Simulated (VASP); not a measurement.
# CuOF (Fmm2) in VASP: reference runs

How does CuOF come out in PBE? The cell is run as given.

All numbers are computed with VASP 6.6.1; they aren't measurements. Logs are shortened: lines on timing, memory, paths and dates and some standing lists are left out, and cuts for length are marked.

## 1. The crystal as given

Symmetry: Fmm2, No. 42, orthorhombic system. Conventional cell: a = 2.722 Å, b = 3.918 Å, c = 11.453 Å, α = 90.00°, β = 90.00°, γ = 90.00°. Cu (site symmetry mm2) has 2 F at 2.29 Å and 4 Cu at 2.39 Å and 2 O at 2.41 Å as nearest neighbours. O (site symmetry mm2) is surrounded by 2 F at 2.33 Å and 4 O at 2.39 Å and 2 Cu at 2.41 Å. F (site symmetry mm2) has 2 Cu at 2.29 Å and 2 O at 2.33 Å and 4 F at 2.39 Å as nearest neighbours.

The cell was built by a generator and needn't be a form met in nature.

## 2. Single point, PBE

Input file INCAR:

```
PREC = Accurate
ENCUT = 520
EDIFF = 1E-7
ISMEAR = -1
SIGMA = 0.05
LREAL = F
LASPH = T
NELM = 100
ALGO = Normal
ISIF = 2
LWAVE = F
LCHARG = F
GGA = PE
NBANDS = 19
```

Input file KPOINTS:

```
regular mesh
0
Gamma
  12 12 12
```

Input file POSCAR:

```
CuOF
1.0
    0.0000000000      1.9588113700      5.7264240300
    1.3609829100      0.0000000000      5.7264240300
    1.3609829100      1.9588113700      0.0000000000
Cu O F
1 1 1
Direct
    0.6709570300      0.6709570300      0.3290429700
    0.9973430000      0.9973430000      0.0026570000
    0.3316990100      0.3316990100      0.6683009900
```

Potentials or basis: VASP PAW PBE potentials, release 64 (Cu, O, F).

Started as:

```sh
$ cat potpaw_PBE.64/Cu/POTCAR potpaw_PBE.64/O/POTCAR potpaw_PBE.64/F/POTCAR > POTCAR
$ mpirun -np 1 vasp_std > vasp.out
```

OUTCAR:

```text
PREC = Accurate
   ENCUT = 520
   EDIFF = 1E-7
   ISMEAR = -1
   LREAL = F
   LASPH = T
   NELM = 100
   ISIF = 2
   GGA = PE

 ion  position               nearest neighbor table
   1  0.671  0.671  0.329-   3 2.29   3 2.29
   2  0.997  0.997  0.003-
   3  0.332  0.332  0.668-   1 2.29   1 2.29

  LATTYP: Found a face centered orthorhombic cell.
 ALAT       =     2.7219658200
 B/A-ratio  =     1.4392622829
 C/A-ratio  =     4.2075649796

  Lattice vectors:

 A1 = (   0.0000000000,   1.9588113700,   5.7264240300)
 A2 = (   1.3609829100,   0.0000000000,   5.7264240300)
 A3 = (   1.3609829100,   1.9588113700,   0.0000000000)

Analysis of symmetry for initial positions (statically):
=====================================================================
 Subroutine PRICEL returns:
 Original cell was already a primitive cell.

 Routine SETGRP: Setting up the symmetry group for a
 face centered orthorhombic supercell.

 Subroutine GETGRP returns: Found  4 space group operations
 (whereof  4 operations were pure point group operations)
 out of a pool of  8 trial point group operations.

The static configuration has the point symmetry C_2v.

Analysis of symmetry for dynamics (positions and initial velocities):
=====================================================================
 Subroutine PRICEL returns:
 Original cell was already a primitive cell.

 Routine SETGRP: Setting up the symmetry group for a
 face centered orthorhombic supercell.

 Subroutine GETGRP returns: Found  4 space group operations
 (whereof  4 operations were pure point group operations)
 out of a pool of  8 trial point group operations.

The dynamic configuration has the point symmetry C_2v.

 Subroutine INISYM returns: Found  4 space group operations
 (whereof  4 operations are pure point group operations),
 and found     1 'primitive' translations

----------------------------------------------------------------------------------------

                                     Primitive cell

  volume of cell :      30.5322

  direct lattice vectors                    reciprocal lattice vectors
     0.000000000  1.958811370  5.726424030    -0.367381542  0.255256840  0.087314526
     1.360982910  0.000000000  5.726424030     0.367381542 -0.255256840  0.087314526
     1.360982910  1.958811370  0.000000000     0.367381542  0.255256840 -0.087314526

  length of vectors
     6.052179290  5.885932947  2.385207845     0.455794996  0.455794996  0.455794996

  position of ions in fractional coordinates (direct lattice)
     0.670957030  0.670957030  0.329042970
     0.997343000  0.997343000  0.002657000
     0.331699010  0.331699010  0.668300990

  ion indices of the primitive-cell ions
   primitive index   ion index
                 1           1
                 2           2
                 3           3

----------------------------------------------------------------------------------------

 KPOINTS: regular mesh

Automatic generation of k-mesh.
 Grid dimensions read from file:
 generate k-points for:   12   12   12

 Generating k-lattice:

  Cartesian coordinates                     Fractional coordinates (reciprocal lattice)
    -0.030615128  0.021271403  0.007276211     0.083333333 -0.000000000 -0.000000000
     0.030615128 -0.021271403  0.007276211     0.000000000  0.083333333  0.000000000
     0.030615128  0.021271403 -0.007276211     0.000000000  0.000000000  0.083333333

  Length of vectors
     0.037982916  0.037982916  0.037982916

  Shift w.r.t. Gamma in fractional coordinates (k-lattice)
     0.000000000  0.000000000  0.000000000

 Subroutine IBZKPT returns following result:
 ===========================================

 Found    280 irreducible k-points:

 Following reciprocal coordinates:
            Coordinates               Weight
  0.000000  0.000000  0.000000      1.000000
  0.083333  0.000000 -0.000000      8.000000
  0.166667 -0.000000 -0.000000      8.000000
  0.250000 -0.000000  0.000000      8.000000
  0.333333  0.000000  0.000000      8.000000
  0.416667  0.000000  0.000000      8.000000
[... 16 lines left out ...]
  0.500000  0.166667  0.000000      8.000000
 -0.416667  0.166667  0.000000      8.000000
 [... further k-points ...]
   k-points           NKPTS =    280   k-points in BZ     NKDIM =    280   number of bands    NBANDS=     19
   number of dos      NEDOS =    301   number of ions     NIONS =      3
   total plane-waves  NPLWV =  41472
   dimension x,y,z NGX =    48 NGY =   48 NGZ =   18
   dimension x,y,z NGXF=    96 NGYF=   96 NGZF=   36
   ions per type =               1   1   1
   NGX,Y,Z   is equivalent  to a cutoff of  13.19, 13.56, 12.55 a.u.
   NGXF,Y,Z  is equivalent  to a cutoff of  26.37, 27.11, 25.09 a.u.
 SYSTEM =  unknown system
   PREC   = accura    normal or accurate (medium, high low for compatibility)
   ISTART =      0    job   : 0-new  1-cont  2-samecut
   ICHARG =      2    charge: 1-file 2-atom 10-const
   ISPIN  =      1    spin polarized calculation?
   LNONCOLLINEAR =      F non collinear calculations
   LSORBIT =      F    spin-orbit coupling
   LASPH  =      T    aspherical Exc in radial PAW
   ENCUT  =  520.0 eV  38.22 Ry    6.18 a.u.  11.25 10.94  4.43*2*pi/ulx,y,z
   NELM   =    100;   NELMIN=  2; NELMDL= -5     # of ELM steps
   EDIFF  = 0.1E-06   stopping-criterion for ELM
   LREAL  =      F    real-space projection
   EDIFFG = 0.1E-05   stopping-criterion for IOM
   NSW    =      0    number of steps for IOM
   IBRION =     -1    ionic relax: 0-MD 1-quasi-New 2-CG
   NFREE  =      0    steps in history (QN), initial steepest desc. (CG)
   ISIF   =      2    stress and relaxation
   ISYM   =      2    0-nonsym 1-usesym 2-fastsym
   POTIM  = 0.5000    time-step for ionic-motion
   TEBEG  =    0.0;   TEEND  =   0.0 temperature during run
   PSTRESS=    0.0 pullay stress
   NELECT =      24.0000    total number of electrons
   NUPDOWN=      -1.0000    fix difference up-down
   EMIN   =  10.00;   EMAX   =-10.00  energy-range for DOS
   EFERMI =   0.00;   METHOD = LEGACY
   ISMEAR =    -1;   SIGMA  =   0.05  broadening in eV -4-tet -1-fermi 0-gaus
   EFERMI_NEDOS =   21; number of points for ismear=-14 and -15
   IALGO  =     38    algorithm
   IMIX   =      4    mixing-type and parameters
     AMIX     =   0.40;   BMIX     =  1.00
     AMIX_MAG =   1.60;   BMIX_MAG =  1.00
  volume/ion in A,a.u.               =      10.18        68.68
  Fermi-wavevector in a.u.,A,eV,Ry     =   1.510865  2.855121 31.058195  2.282713
  Thomas-Fermi vector in A             =   2.620998
   LORBIT       =      0    0 simple, 1 ext, 2 COOP (PROOUT), +10 PAW based schemes
   GGA     = PE    functional components
   LHFCALC =     F    Hartree Fock is set to
   AEXX    =    0.0000 exact exchange contribution
   IVDW    =     0    specifies the selected vdW correction
   LEPSILON=     F    determine dielectric tensor
   LRPA    =     F    only Hartree local field effects (RPA)
 non-spin polarized calculation
  energy-cutoff  :      520.00
  volume of cell :       30.53
 maximum number of plane-waves:       843
 NGX is ok and might be reduce to    48
   NGX = 23   NGY = 21   NGZ =  9

 number of electron      23.9999993 magnetization

 Free energy of the ion-electron system (eV)
  ---------------------------------------------------
  ext. energy  EPLUGINS =         0.00000000
  ---------------------------------------------------
  free energy    TOTEN  =        -8.63194904 eV

  energy without entropy =       -8.59265347  energy(sigma->0) =       -8.61230125

 E-fermi :   2.0866     XC(G=0): -11.5511

 val. band max:        2.0859906311   @ k =   0.1667  -0.0000   0.0833
 cond. band min:       2.0867648070   @ k =  -0.4167   0.4167  -0.0000
 fundamental gap:      0.0007741758
 Fermi energy:         2.0866480621

 k-point     1 :       0.0000    0.0000    0.0000
  band No.  band energies     occupation
      1     -19.4928      2.00000
      2     -15.6311      2.00000
      3      -4.5331      2.00000
      4      -1.0917      2.00000
      5      -0.7530      2.00000
      6       0.2245      2.00000
[... 11 lines left out ...]
     18      24.9329      0.00000
     19      25.7079      0.00000

 k-point     2 :       0.0833    0.0000   -0.0000
  band No.  band energies     occupation
      1     -19.4312      2.00000
      2     -15.5471      2.00000
      3      -4.3439      2.00000
      4      -1.0271      2.00000
      5      -0.7238      2.00000
      6       0.0059      2.00000
[... 11 lines left out ...]
     18      23.0828      0.00000
     19      25.0122      0.00000

 k-point     3 :       0.1667   -0.0000   -0.0000
  band No.  band energies     occupation
      1     -19.2575      2.00000
      2     -15.3075      2.00000
      3      -3.8066      2.00000
      4      -0.9951      2.00000
      5      -0.5714      2.00000
      6      -0.3788      2.00000
[... 11 lines left out ...]
     18      22.3554      0.00000
     19      24.4265      0.00000

 k-point     4 :       0.2500   -0.0000    0.0000
  band No.  band energies     occupation
      1     -19.0095      2.00000
      2     -14.9526      2.00000
      3      -3.0318      2.00000
      4      -1.2510      2.00000
      5      -0.8804      2.00000
      6      -0.4348      2.00000
[... 11 lines left out ...]
     18      23.0360      0.00000
     19      23.5760      0.00000

 k-point     5 :       0.3333    0.0000    0.0000
  band No.  band energies     occupation
      1     -18.7479      2.00000
      2     -14.5588      2.00000
      3      -2.3324      2.00000
      4      -1.8131      2.00000
      5      -1.3237      2.00000
      6      -0.7622      2.00000
[... 11 lines left out ...]
     18      21.9619      0.00000
     19      23.1759      0.00000
[... 334 lines left out ...]
      2     -15.3188      2.00000
      3      -3.5606      2.00000
      4      -1.3952      2.00000
      5      -0.6786      2.00000
      6      -0.4278      2.00000
[... 11 lines left out ...]
     18      21.9642      0.00000
     19      24.8465      0.00000

 k-point    22 :       0.4167    0.1667    0.0000
  band No.  band energies     occupation
      1     -19.0072      2.00000
      2     -14.9600      2.00000
      3      -2.8406      2.00000
      4      -1.6206      2.00000
      5      -0.8604      2.00000
      6      -0.5026      2.00000
[... 11 lines left out ...]
     18      22.1659      0.00000
     19      23.8294      0.00000

 k-point    23 :       0.5000    0.1667    0.0000
  band No.  band energies     occupation
      1     -18.7468      2.00000
      2     -14.5616      2.00000
      3      -2.4552      2.00000
      4      -1.9230      2.00000
      5      -1.1790      2.00000
      6      -0.6445      2.00000
[... 11 lines left out ...]
     18      21.7189      0.00000
     19      23.2708      0.00000

 k-point    24 :      -0.4167    0.1667    0.0000
  band No.  band energies     occupation
      1     -18.5462      2.00000
      2     -14.2392      2.00000
      3      -2.6879      2.00000
      4      -2.1198      2.00000
      5      -1.3702      2.00000
      6      -1.0195      2.00000
[... 11 lines left out ...]
     18      21.4464      0.00000
     19      23.3983      0.00000

 [... further k-points ...]
[... 5 lines left out ...]
  --------------------------------------------------------------------------------------
  -------------------------------------------------------------------------------------
  Total        0.7355950      2.7881468     -5.7618792      0.0000000      0.0000000      0.0000000
  in kB       38.6002897    146.3077863   -302.3541559      0.0000000      0.0000000      0.0000000
  external PRESSURE =     -39.1486933 kB  Pullay stress =       0.0000000 kB

 VOLUME and BASIS-vectors are now :
 -----------------------------------------------------------------------------
  energy-cutoff  :      520.00
  volume of cell :       30.53
      direct lattice vectors                 reciprocal lattice vectors
     0.000000000  1.958811370  5.726424030    -0.367381542  0.255256840  0.087314526
     1.360982910  0.000000000  5.726424030     0.367381542 -0.255256840  0.087314526
     1.360982910  1.958811370  0.000000000     0.367381542  0.255256840 -0.087314526

 POSITION                                       TOTAL-FORCE (eV/Angst)
 -----------------------------------------------------------------------------------
      1.36098      1.95881      7.68437         0.000000      0.000000      0.087472
      1.36098      1.95881     11.42242         0.000000      0.000000      2.224460
      1.36098      1.95881      3.79890         0.000000      0.000000     -2.311932
 -----------------------------------------------------------------------------------
    total drift:                                0.000043      0.000023     -0.000891

  FREE ENERGIE OF THE ION-ELECTRON SYSTEM (eV)
  ---------------------------------------------------
  free  energy   TOTEN  =        -8.6319490369 eV

  energy  without entropy=       -8.5926534669  energy(sigma->0) =       -8.61230125
```

Wall time 3.2 min (1 thread of Intel Xeon 6975P-C (Granite Rapids), shared host); peak memory 0.33 GiB.

Results:

| Quantity | Value |
| --- | --- |
| Free energy | -8.6319 eV |
| Pressure | -3.9 GPa |
| Largest force | 2.312 eV/Å |
| Band gap on the k mesh | none (metal or under the smearing width) |

Forces on the atoms (eV/Å):
```
Cu   0.000  0.000  0.087
O    0.000  0.000  2.224
F    0.000  0.000 -2.312
```

Caveat: the run has no spin polarisation; semilocal functionals often make such compounds metallic where correlation or magnetic order opens a gap, which also shifts bond lengths; forces of over 1 eV/Å show positions far from the minimum, so gaps and moduli don't describe the material at rest.
